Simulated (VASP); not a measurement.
OSZICAR of a VASP run on CdSe (wurtzite):

### OSZICAR
```
...
DAV:   9    -0.873988828420E+01   -0.42262E-06   -0.54175E-07   564   0.469E-03
  14 F= 0.75279790E+01 E0= 0.75279790E+01  d E =-.340658E-01
       N       E                     dE             d eps       ncg     rms          rms(c)
DAV:   1    -0.895288688685E+01   -0.21300E+00   -0.31871E+01   924   0.394E+01    0.247E+00
DAV:   2    -0.883060459242E+01    0.12228E+00   -0.33746E-01  1098   0.575E+00    0.130E+00
DAV:   3    -0.878054773601E+01    0.50057E-01   -0.85454E-02   984   0.223E+00    0.541E-01
DAV:   4    -0.877693668241E+01    0.36111E-02   -0.11834E-02  1068   0.917E-01    0.252E-01
DAV:   5    -0.877671361730E+01    0.22307E-03   -0.53217E-04  1002   0.187E-01    0.103E-01
DAV:   6    -0.877671747847E+01   -0.38612E-05   -0.11769E-04  1050   0.801E-02    0.242E-02
DAV:   7    -0.877671874171E+01   -0.12632E-05   -0.67455E-06  1020   0.285E-02    0.123E-02
DAV:   8    -0.877671938911E+01   -0.64740E-06   -0.27905E-06  1004   0.977E-03
  15 F= 0.75254030E+01 E0= 0.75254030E+01  d E =-.366418E-01
       N       E                     dE             d eps       ncg     rms          rms(c)
DAV:   1    -0.879087222127E+01   -0.14153E-01   -0.40572E+00   930   0.138E+01    0.820E-01
DAV:   2    -0.877424523561E+01    0.16627E-01   -0.41819E-02  1092   0.195E+00    0.467E-01
DAV:   3    -0.876737725233E+01    0.68680E-02   -0.14920E-02  1002   0.955E-01    0.176E-01
DAV:   4    -0.876726580399E+01    0.11145E-03   -0.17636E-03  1008   0.378E-01    0.952E-02
DAV:   5    -0.876722902620E+01    0.36778E-04   -0.47223E-05  1032   0.580E-02    0.496E-02
DAV:   6    -0.876722723143E+01    0.17948E-05   -0.22414E-05  1062   0.366E-02    0.780E-03
DAV:   7    -0.876722726207E+01   -0.30643E-07   -0.28902E-06   770   0.159E-02
  16 F= 0.75242495E+01 E0= 0.75242495E+01  d E =-.377953E-01
       N       E                     dE             d eps       ncg     rms          rms(c)
DAV:   1    -0.876585840672E+01    0.13688E-02   -0.13322E-02   924   0.806E-01    0.558E-02
DAV:   2    -0.876578410756E+01    0.74299E-04   -0.16093E-04  1092   0.129E-01    0.292E-02
DAV:   3    -0.876575659048E+01    0.27517E-04   -0.56424E-05  1002   0.584E-02    0.125E-02
DAV:   4    -0.876575567260E+01    0.91788E-06   -0.71737E-06  1002   0.240E-02
  17 F= 0.75240396E+01 E0= 0.75240396E+01  d E =-.209908E-03
       N       E                     dE             d eps       ncg     rms          rms(c)
DAV:   1    -0.876219173890E+01    0.35649E-02   -0.11966E-01   924   0.241E+00    0.168E-01
DAV:   2    -0.876152396309E+01    0.66778E-03   -0.14385E-03  1092   0.384E-01    0.878E-02
DAV:   3    -0.876127572171E+01    0.24824E-03   -0.51199E-04   996   0.176E-01    0.377E-02
DAV:   4    -0.876126585140E+01    0.98703E-05   -0.65202E-05  1044   0.727E-02    0.173E-02
DAV:   5    -0.876126448561E+01    0.13658E-05   -0.22851E-06   704   0.160E-02    0.882E-03
DAV:   6    -0.876126466914E+01   -0.18353E-06   -0.11156E-06   462   0.936E-03
  18 F= 0.75234466E+01 E0= 0.75234466E+01  d E =-.802945E-03
       N       E                     dE             d eps       ncg     rms          rms(c)
DAV:   1    -0.875562828446E+01    0.56362E-02   -0.47878E-01   924   0.483E+00    0.335E-01
DAV:   2    -0.875296568654E+01    0.26626E-02   -0.57879E-03  1092   0.769E-01    0.175E-01
DAV:   3    -0.875198265527E+01    0.98303E-03   -0.20606E-03   990   0.353E-01    0.749E-02
DAV:   4    -0.875194237914E+01    0.40276E-04   -0.25970E-04  1032   0.146E-01    0.342E-02
DAV:   5    -0.875193668173E+01    0.56974E-05   -0.98077E-06  1032   0.324E-02    0.176E-02
DAV:   6    -0.875193689913E+01   -0.21740E-06   -0.37487E-06   924   0.164E-02
  19 F= 0.75224287E+01 E0= 0.75224287E+01  d E =-.182084E-02
       N       E                     dE             d eps       ncg     rms          rms(c)
DAV:   1    -0.874654028276E+01    0.53964E-02   -0.19150E+00   924   0.965E+00    0.669E-01
DAV:   2    -0.873588829386E+01    0.10652E-01   -0.23236E-02  1098   0.153E+00    0.350E-01
DAV:   3    -0.873198347035E+01    0.39048E-02   -0.83038E-03   984   0.712E-01    0.150E-01
DAV:   4    -0.873182784561E+01    0.15562E-03   -0.10397E-03  1038   0.294E-01    0.687E-02
DAV:   5    -0.873180424826E+01    0.23597E-04   -0.40957E-05  1026   0.661E-02    0.357E-02
DAV:   6    -0.873180425850E+01   -0.10235E-07   -0.15647E-05  1056   0.332E-02    0.662E-03
DAV:   7    -0.873180427779E+01   -0.19299E-07   -0.18744E-06   750   0.103E-02
  20 F= 0.75211628E+01 E0= 0.75211628E+01  d E =-.308669E-02
       N       E                     dE             d eps       ncg     rms          rms(c)
DAV:   1    -0.874386583620E+01   -0.12062E-01   -0.76653E+00   924   0.193E+01    0.134E+00
DAV:   2    -0.870123678736E+01    0.42629E-01   -0.94060E-02  1092   0.303E+00    0.699E-01
DAV:   3    -0.868583785490E+01    0.15399E-01   -0.33651E-02   984   0.144E+00    0.300E-01
DAV:   4    -0.868527016080E+01    0.56769E-03   -0.41735E-03  1026   0.598E-01    0.138E-01
DAV:   5    -0.868516983950E+01    0.10032E-03   -0.17528E-04  1020   0.135E-01    0.726E-02
DAV:   6    -0.868516752024E+01    0.23193E-05   -0.64219E-05  1068   0.671E-02    0.134E-02
DAV:   7    -0.868516778704E+01   -0.26679E-06   -0.76116E-06   966   0.206E-02
  21 F= 0.75221992E+01 E0= 0.75221992E+01  d E =-.205028E-02
       N       E                     dE             d eps       ncg     rms          rms(c)
DAV:   1    -0.875244125960E+01   -0.67274E-01   -0.42144E+00   924   0.144E+01    0.104E+00
DAV:   2    -0.872939931901E+01    0.23042E-01   -0.51757E-02  1092   0.237E+00    0.518E-01
DAV:   3    -0.872124339105E+01    0.81559E-02   -0.15625E-02   978   0.963E-01    0.236E-01
DAV:   4    -0.872061336584E+01    0.63003E-03   -0.21150E-03  1080   0.406E-01    0.994E-02
DAV:   5    -0.872056594528E+01    0.47421E-04   -0.10289E-04  1014   0.110E-01    0.474E-02
DAV:   6    -0.872056465764E+01    0.12876E-05   -0.30683E-05  1074   0.526E-02    0.107E-02
DAV:   7    -0.872056486232E+01   -0.20468E-06   -0.30223E-06   932   0.135E-02
  22 F= 0.75211134E+01 E0= 0.75211134E+01  d E =-.313615E-02
       N       E                     dE             d eps       ncg     rms          rms(c)
DAV:   1    -0.870825277957E+01    0.12312E-01   -0.13372E-02   966   0.111E+00    0.147E-01
DAV:   2    -0.870788697482E+01    0.36580E-03   -0.98056E-04  1056   0.432E-01    0.587E-02
DAV:   3    -0.870783324441E+01    0.53730E-04   -0.11763E-04   972   0.905E-02    0.462E-02
DAV:   4    -0.870782376183E+01    0.94826E-05   -0.26110E-05  1044   0.437E-02    0.803E-03
DAV:   5    -0.870782353417E+01    0.22767E-06   -0.56112E-06   894   0.321E-02
  23 F= 0.75192596E+01 E0= 0.75192596E+01  d E =-.185382E-02
       N       E                     dE             d eps       ncg     rms          rms(c)
DAV:   1    -0.867292750079E+01    0.34896E-01   -0.12038E-01   966   0.333E+00    0.437E-01
DAV:   2    -0.866967411321E+01    0.32534E-02   -0.87630E-03  1056   0.129E+00    0.175E-01
DAV:   3    -0.866918449833E+01    0.48961E-03   -0.10559E-03   972   0.271E-01    0.138E-01
DAV:   4    -0.866907811729E+01    0.10638E-03   -0.23355E-04  1044   0.131E-01    0.241E-02
DAV:   5    -0.866907349924E+01    0.46181E-05   -0.51128E-05  1044   0.973E-02    0.158E-02
DAV:   6    -0.866907408125E+01   -0.58201E-06   -0.73491E-06   948   0.285E-02
  24 F= 0.75142183E+01 E0= 0.75142183E+01  d E =-.689511E-02
       N       E                     dE             d eps       ncg     rms          rms(c)
DAV:   1    -0.860469937730E+01    0.64374E-01   -0.48231E-01   966   0.667E+00    0.870E-01
DAV:   2    -0.859162223289E+01    0.13077E-01   -0.35364E-02  1056   0.260E+00    0.350E-01
DAV:   3    -0.858965143366E+01    0.19708E-02   -0.42742E-03   990   0.546E-01    0.274E-01
DAV:   4    -0.858920934688E+01    0.44209E-03   -0.93347E-04  1026   0.266E-01    0.478E-02
DAV:   5    -0.858918803648E+01    0.21310E-04   -0.20648E-04  1032   0.197E-01    0.324E-02
DAV:   6    -0.858918916790E+01   -0.11314E-05   -0.29392E-05   978   0.568E-02    0.963E-03
DAV:   7    -0.858918914705E+01    0.20849E-07   -0.76762E-07   516   0.950E-03
  25 F= 0.75064989E+01 E0= 0.75064989E+01  d E =-.146145E-01
       N       E                     dE             d eps       ncg     rms          rms(c)
DAV:   1    -0.848253091340E+01    0.10666E+00   -0.19417E+00   978   0.134E+01    0.173E+00
DAV:   2    -0.842949990239E+01    0.53031E-01   -0.14379E-01  1056   0.526E+00    0.699E-01
DAV:   3    -0.842154326057E+01    0.79566E-02   -0.17514E-02   990   0.110E+00    0.544E-01
DAV:   4    -0.841977530372E+01    0.17680E-02   -0.37512E-03  1026   0.541E-01    0.954E-02
DAV:   5    -0.841968420777E+01    0.91096E-04   -0.82984E-04  1050   0.399E-01    0.678E-02
DAV:   6    -0.841968654756E+01   -0.23398E-05   -0.11484E-04   990   0.111E-01    0.195E-02
DAV:   7    -0.841968633947E+01    0.20808E-06   -0.36497E-06   896   0.214E-02
  26 F= 0.75007112E+01 E0= 0.75007112E+01  d E =-.204022E-01
       N       E                     dE             d eps       ncg     rms          rms(c)
DAV:   1    -0.843164202707E+01   -0.11955E-01   -0.85961E-03   978   0.895E-01    0.119E-01
DAV:   2    -0.843141030594E+01    0.23172E-03   -0.63073E-04  1056   0.349E-01    0.478E-02
DAV:   3    -0.843137372061E+01    0.36585E-04   -0.74615E-05   996   0.727E-02    0.375E-02
DAV:   4    -0.843136199737E+01    0.11723E-04   -0.16934E-05  1032   0.350E-02    0.649E-03
DAV:   5    -0.843136120687E+01    0.79050E-06   -0.35736E-06   822   0.259E-02
  27 F= 0.75006902E+01 E0= 0.75006902E+01  d E =-.204231E-01
```

Problem. Which electronic solver shows in the log?

Solution. It is blocked Davidson (ALGO = Normal, or the opening steps of other solvers). The INCAR had ALGO = Normal.

Problem. Can the final energy be trusted as converged?

Solution. The run converged. It stopped with EDIFF = 1E-6, NELM = 100, NSW = 40 and EDIFFG = -0.02 after 27 ionic steps (PBE GGA, plane waves, VASP's PBE PAW potentials (set 64)). Energy and stress use the plane-wave basis of the starting cell.

The compound is CdSe in the wurtzite structure. This run relaxes it under an external pressure of 30 GPa, where wurtzite is a hypothetical phase: real CdSe turns to rock salt at far lower pressure. The F in the log includes the pressure–volume term, so it is an enthalpy. Symmetry was kept, so distortions that lower it aren't found.
